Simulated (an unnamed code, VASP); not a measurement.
# AlN in two plane-wave programs

Wanted: the spread between two codes on one cell, functional and k mesh. The cell is generated by rule, not measured, and may not be a known phase. Of the first pair: The structure shown is the start of the unnamed-code relaxation below; VASP solves that cell, so the two are compared at the walk's first step.

Main program and level: unnamed code; plane waves, with VASP 6.6.1 beside it; PBE.

**1. Starting point**

Symmetry: R3m, No. 160, trigonal system. The conventional cell has a = 3.217 Å, b = 3.217 Å, c = 7.440 Å, α = 90.00°, β = 90.00°, γ = 120.00°. Nearest to Al lie 4 N at 1.86 to 1.96 Å. N has 4 Al at 1.86 to 1.96 Å nearest. Farther neighbours and most contacts between anions are not listed.

**2. The unnamed code: relaxation, PBE**

The unnamed code runs on its default PAW (the set named soft_2) files.

The two programs are compared at the cell with which this relaxation starts, whose forces are those of its first step.

File input.yaml:

```yaml
crystal:
  lattice:
    - [3.217, 0.0, 0.0]
    - [-1.6085, 2.786003724, 0.0]
    - [0.0, 0.0, 7.4397340888]
  atoms:
    - { symbol: Al, position: [0.0, 0.0, 0.0] }
    - { symbol: "N", position: [0.0, 0.0, 0.25] }
    - { symbol: Al, position: [0.3333333333, 0.6666666667, 0.3333333333] }
    - { symbol: "N", position: [0.3333333333, 0.6666666667, 0.5833333333] }
    - { symbol: Al, position: [0.6666666667, 0.3333333333, 0.6666666667] }
    - { symbol: "N", position: [0.6666666667, 0.3333333333, 0.9166666667] }
kpoints:
  mp_grid: { grid: [8, 8, 4] }
scf:
  occupations: { method: fixed }
  max_iter: 120
hamiltonian:
  xc: pbe
output: {}
relax:
  f_tol: 0.01
  max_steps: 40
  cell: { fix: [a, b, angles] }
```

The run is started by

```bash
$ dft run input.yaml --threads 4 --pin off --max-ram 10240MiB --backend cpu --events-out ev --progress --plain --runs-dir out
```

Numbers of over 12 decimals in the logs are rounded to 6 here.

The log of the run:

```text
Engine: dft, x86_64-unknown-linux-gnu
Pseudopotentials: kind: paw
Pseudopotential: Al, paw, valence charge 3, recommended cutoff 420 eV (normal), Al.paw
Pseudopotential: N, paw, valence charge 5, recommended cutoff 420 eV (normal), N.paw
Functional definition: PBE
  parameter kappa = 0.804
  parameter beta = 0.066725
  exchange = pbe_x(kappa = kappa, mu = beta*pi^2/3)
  correlation = pbe_c(beta = beta)
Crystal: 6 atoms, lattice volume = 66.679 Å³
Basis set: ecut = 420 eV, 1345 PW (Γ), exchange–correlation on 48×48×100 points (8 copies of the dense FFT grid, shifted against one another)
Bands: 18, of which v1, the nominal top of the filled ones, is band 12 counted from 1 (11 counted from 0)
Symmetry: 18 space group operations
Space group: R3m (ITA 160), of the structure as read, at distance tolerance 4.1e-5 Å
k-points: 35 of 256 (time reversal used)
Non-local potential: Al, projectors of the file, l = 0: 2, l = 1: 2, l = 2: 1
Non-local potential: N, projectors of the file, l = 0: 2, l = 1: 2, l = 2: 1
PAW form: soft (Blöchl's): semilocal exchange-correlation on the pseudo side does not see the compensation charge
PAW one-centre angular grid: Al, 110 points (default); XC on 64 Gauss nodes
PAW one-centre angular grid: N, 110 points (default); XC on 64 Gauss nodes
Initial density: superposition of atomic densities (neutral atoms: chi_scale 0, normalization atom), corrected by the library's trained network
Initial wavefunctions: pseudopotential atomic-orbital guess
Functional: x = pbe(κ = 0.804, μ = 0.219515), c = pbe(β = 0.066725)
SCF iter   1: F=—  HF=-2772.391979 eV  |F-HF|=—  |Δ(HF+E_count)|=         —  Δρ=8.65e-4  dr2=2.32e-4  ethr=1.77e-3  ⟨swp⟩=4.8  Hψ=3001  notcnv=0  defer=130
preconditioner: auto → none  [insulator: Δε(μ)=3.104 eV  Ē_g=12.652 eV  n_scr=10 (ndim 8)  ℏωp=22.3 eV  f_vac=0.000  ε∞_Penn≈4.1]
SCF iter   2: F=—  HF=-2772.392394 eV  |F-HF|=—  |Δ(HF+E_count)|=   4.15e-4  Δρ=3.91e-4  dr2=4.73e-5  ethr=9.68e-7  ⟨swp⟩=2.1  Hψ=1391  notcnv=0  defer=135
SCF iter   3: F=—  HF=-2772.392519 eV  |F-HF|=—  |Δ(HF+E_count)|=   1.26e-4  Δρ=2.11e-4  dr2=2.40e-5  ethr=1.97e-7  ⟨swp⟩=2.0  Hψ=992  notcnv=0  defer=86
automatic band count: iteration 3 solves 17 bands in place of 18: the levels show a gap, and the empty bands left out lie too high to hold charge; the band table lists the bands solved (type scf.n_extra_bands for more)
SCF iter   4: F=—  HF=-2772.392515 eV  |F-HF|=—  |Δ(HF+E_count)|=   4.24e-6  Δρ=2.77e-5  dr2=2.07e-7  ethr=1.00e-7  ⟨swp⟩=2.1  Hψ=882  notcnv=0  defer=88
iter 5 did not close the SCF: its close was put off for the readings that it lacked (scf_convergence_deferred on its scf_iter line)
SCF iter   5: F=-2772.392515 eV  HF=-2772.392515 eV  |F-HF|=5.73e-8  |Δ(HF+E_count)|=   4.45e-7  Δρ=9.20e-6  dr2=2.10e-8  ethr=8.64e-10  ⟨swp⟩=2.8  Hψ=1031  notcnv=0  defer=93
SCF iter   6: F=-2772.392515 eV  HF=-2772.392515 eV  |F-HF|=2.09e-10  |Δ(HF+E_count)|=   6.13e-8  Δρ=7.13e-7  dr2=1.19e-10  ethr=8.76e-11  ⟨swp⟩=1.8  Hψ=1736  notcnv=0
SCF 1 converged in 6 iterations: F = -2772.392515 eV  dr2 = 1.19e-10
  greatest PAW one-centre occupation: 0.785 electrons in one spin orbital (limit 2), on the N atom at site 5 (counted from 0), in its partial waves of l = 0
relax step   1: F+E_penalty+E_count = -2772.39251549 eV  Δ(F+E_penalty+E_count) = +0.000e0 eV  max|allowed force component| = 5.496e-1 eV/Å  Δτ_max = 0.0000 Å  P = -6.407 GPa  Ω = 66.679 Å³  fix = [a, b, alpha, beta, gamma]  reactions: a -13.979, b -13.979 GPa  (6 SCF iters, dr2 threshold 1.00e-7 eV, accepted)
[...]
relax step   4: F+E_penalty+E_count = -2772.43367480 eV  Δ(F+E_penalty+E_count) = -1.763e-3 eV  max|allowed force component| = 1.280e-3 eV/Å  Δτ_max = 0.0047 Å  P = -9.305 GPa  Ω = 67.568 Å³  energy of the carried Pulay correction = -2.560e-3 eV  fix = [a, b, alpha, beta, gamma]  reactions: a -13.954, b -13.954 GPa  (5 SCF iters, dr2 threshold 6.00e-7 eV, accepted)
[...]
relax step   5: F+E_penalty+E_count = -2772.43668285 eV  Δ(F+E_penalty+E_count) = -3.008e-3 eV  max|allowed force component| = 1.316e-3 eV/Å  Δτ_max = 0.0000 Å  P = -9.230 GPa  Ω = 67.568 Å³  fix = [a, b, alpha, beta, gamma]  reactions: a -13.916, b -13.916 GPa  stress off target by 1.43e-1 GPa on what of the cell is left free  SCF on the basis re-selected at this cell (its energy is not comparable with the rows above)  (6 SCF iters)
[...]
relax step   6: F+E_penalty+E_count = -2772.43662341 eV  Δ(F+E_penalty+E_count) = +5.944e-5 eV  max|allowed force component| = 5.039e-5 eV/Å  Δτ_max = 0.0001 Å  P = -9.287 GPa  Ω = 67.592 Å³  energy of the carried Pulay correction = -6.986e-5 eV  fix = [a, b, alpha, beta, gamma]  reactions: a -13.931, b -13.931 GPa  (4 SCF iters, dr2 threshold 5.12e-8 eV, accepted)
[...]
relax step   7: F+E_penalty+E_count = -2772.43670885 eV  Δ(F+E_penalty+E_count) = -8.544e-5 eV  max|allowed force component| = 8.859e-5 eV/Å  Δτ_max = 0.0000 Å  P = -9.286 GPa  Ω = 67.592 Å³  fix = [a, b, alpha, beta, gamma]  reactions: a -13.931, b -13.931 GPa  stress off target by 4.73e-3 GPa on what of the cell is left free  SCF on the basis re-selected at this cell (its energy is not comparable with the rows above)  (5 SCF iters)
basis re-selected at this cell: Δ(F+E_penalty+E_count) = -8.544e-5 eV, ΔP = +0.001 GPa vs the last step (what re-selecting the basis moved, of the pressure what is left beyond the Pulay correction that the steps carried, after the strain that the cell walked since its last selection, with what the two solves' SCF thresholds leave and, on support functions, any second-order correction that the steps lacked; it is no m [...]
SCF converged after 5 iterations
Free energy (F): -2772.436709 eV
Harris-Foulkes:  -2772.436709 eV  (|F-HF|=9.09e-13)
Internal energy: -2772.436709 eV  (E = F + TS)
E sigma→0 (E₀):  -2772.436709 eV
Fermi energy:    6.385963 eV
--- Per-component energies (eV) ---
  E_band       = 30.633010
  E_kinetic    = 468.415345
  E_local      = -689.882048  (includes V_loc(G=0)·N_el)
  E_nonlocal   = 164.582281
  E_hartree    = 237.935468
  E_xc         = -302.567658
  E_vxc        = -320.064879  (∫ρ·V_xc dr)
  E_paw        = -1784.030657  (= ΣΔE_a)
  E_vpaw       = -68.288903  (= ΣTr[D̂ρ^β])
  E_aug_tail   = 0.000292  (compensation charges beyond the density's cutoff)
  E_ewald      = -866.889733
  E_smearing   = -0.000000  (= −TS)
  E_closure    = 0.000000  (closes the sum)
  Σ components = -2772.436709   (vs F -2772.436709, Δ=0.00e0)
--- Forces (eV/Å), atoms counted from 1 ---
  atom   1  Al     0.00000000    -0.00000000     0.00009477
  atom   2  N     -0.00000000     0.00000000    -0.00008241
  atom   3  Al     0.00000000    -0.00000000     0.00009477
  atom   4  N     -0.00000000     0.00000000    -0.00008241
  atom   5  Al     0.00000000    -0.00000000     0.00009477
  atom   6  N     -0.00000000     0.00000000    -0.00008241
  max |Σ_I F_I| component: 3.71e-5 eV/Å
--- Stress (GPa, compression-positive) ---
      -13.931253      -0.000000      -0.000000
        0.000000     -13.931253       0.000000
       -0.000000       0.000000       0.004728
  P = ⅓ Tr σ = -9.2859 GPa (-92.859 kbar)
--- Relaxed structure (5 steps of the walk, 5 accepted, 2 SCFs on fresh bases) ---
  F+E_penalty+E_count = -2772.43670885 eV   max|allowed force component| = 8.859e-5 eV/Å   (the final SCF, on the basis selected at the relaxed cell)
  cell:  # Å, volume = 67.5918 Å³
    - [3.217000, 0, 0]
    - [-1.608500, 2.786004, 0]
    - [0, 0, 7.541557]
  atoms:
    - { symbol: Al, position: [-5.135855014577781e-19, 0, -0.00173231] }
    - { symbol: N, position: [5.135855014577782e-19, 0, 0.251732] }
    - { symbol: Al, position: [0.333333, 0.666667, 0.331601] }
    - { symbol: N, position: [0.333333, 0.666667, 0.585066] }
    - { symbol: Al, position: [0.666667, 0.333333, 0.664934] }
    - { symbol: N, position: [0.666667, 0.333333, 0.918399] }
```

Elapsed: 4.5 s, on 4 threads of Intel Xeon Platinum 8488C (Sapphire Rapids), shared host; peak memory 0.46 GiB.

Reading the cycles: dr2 is the Hartree energy of the density residual (eV), the measure of convergence; HF is the Harris–Foulkes estimate of the energy, which meets the free energy F at convergence.

**3. VASP: single point, PBE, start cell, pair 1**

The same cell, functional and mesh now go to VASP, with its own data sets.

Lines of VASP's logs that name or quote its potential files are left out.

File INCAR:

```
SYSTEM = AlN
PREC = Accurate
ENCUT = 520
EDIFF = 1E-06
NELM = 120
ISMEAR = 0
SIGMA = 0.01
LREAL = .FALSE.
ALGO = Normal
GGA = PE
NBANDS = 18
LORBIT = 11
LWAVE = .FALSE.
LCHARG = .FALSE.
ISIF = 2
LASPH = .TRUE.
GGA_COMPAT = .FALSE.
EFERMI = MIDGAP
KPAR = 2
```

File POSCAR:

```
AlN
1.0
    3.2170000000      0.0000000000      0.0000000000
   -1.6085000000      2.7860040000      0.0000000000
    0.0000000000      0.0000000000      7.4397340000
Al N
3 3
Direct
    0.0000000000      0.0000000000      0.0000000000
    0.3333333333      0.6666666667      0.3333332885
    0.6666666667      0.3333333333      0.6666667115
    0.0000000000      0.0000000000      0.2500000672
    0.3333333333      0.6666666667      0.5833333557
    0.6666666667      0.3333333333      0.9166666443
```

File KPOINTS:

```
Automatic mesh
0
Gamma
8 8 4
0 0 0
```

Potentials, in the order of the species: Al and N (PBE family, release 64).

The run is started by

```bash
$ mpirun -np 2 vasp_std
```

The log of the run:

```text
[banner, memory and clock lines left out]
running    2 mpi-ranks, on    1 nodes
 distrk:  each k-point on    1 cores,    2 groups
 distr:  one band on    1 cores,    1 groups

 POSCAR found type information on POSCAR AlN
 POSCAR found :  2 types and       6 ions
 LDA part: xc-table for (Slater+PW92), standard interpolation
 POSCAR, INCAR and KPOINTS ok, starting setup
 FFT: planning ... GRIDC
 FFT: planning ... GRID_SOFT
 FFT: planning ... GRID
 WAVECAR not read
 entering main loop
       N       E                     dE             d eps       ncg     rms          rms(c)
DAV:   1     0.835251581603E+02    0.83525E+02   -0.11136E+04  1260   0.116E+03
DAV:   2    -0.442848639679E+02   -0.12781E+03   -0.12354E+03  1610   0.235E+02
DAV:   3    -0.511258812237E+02   -0.68410E+01   -0.68229E+01  1660   0.604E+01
DAV:   4    -0.511748838607E+02   -0.49003E-01   -0.48981E-01  1680   0.561E+00
DAV:   5    -0.511754898034E+02   -0.60594E-03   -0.60585E-03  1694   0.584E-01    0.145E+01
DAV:   6    -0.442998808731E+02    0.68756E+01   -0.28328E+01  1540   0.313E+01    0.509E+00
DAV:   7    -0.443209145580E+02   -0.21034E-01   -0.77018E-01  1410   0.557E+00    0.346E+00
DAV:   8    -0.443012726195E+02    0.19642E-01   -0.11016E-01  1430   0.285E+00    0.504E-01
DAV:   9    -0.442965426002E+02    0.47300E-02   -0.22180E-02  1600   0.892E-01    0.282E-01
DAV:  10    -0.442973662335E+02   -0.82363E-03   -0.37628E-03  1644   0.381E-01    0.154E-01
DAV:  11    -0.442972186012E+02    0.14763E-03   -0.56309E-04  1512   0.151E-01    0.322E-02
DAV:  12    -0.442972223920E+02   -0.37907E-05   -0.16258E-05  1652   0.326E-02    0.124E-02
DAV:  13    -0.442972214458E+02    0.94620E-06   -0.70557E-06  1716   0.175E-02
   1 F= -.44297221E+02 E0= -.44297221E+02  d E =0.000000E+00
```

Hardware: 2 MPI ranks of Intel Xeon 6975P-C (Granite Rapids), shared host.

(Part 1 of 2 ends here.)

[Lines on the potential files, build, host, timing and source positions are cut from VASP's logs without a mark.]

[Logs are printed without paths, hosts, clocks, repeated set-up lines and the standing remarks that a program may print on its own settings, such as how far it seeks lower states.]

[Hosts, paths, dates, database ids (printed as entryN), source tags and the programs' standing remarks are cut or masked in the printed files.]

[VASP runs that did not converge can be left out without a line of their own.]
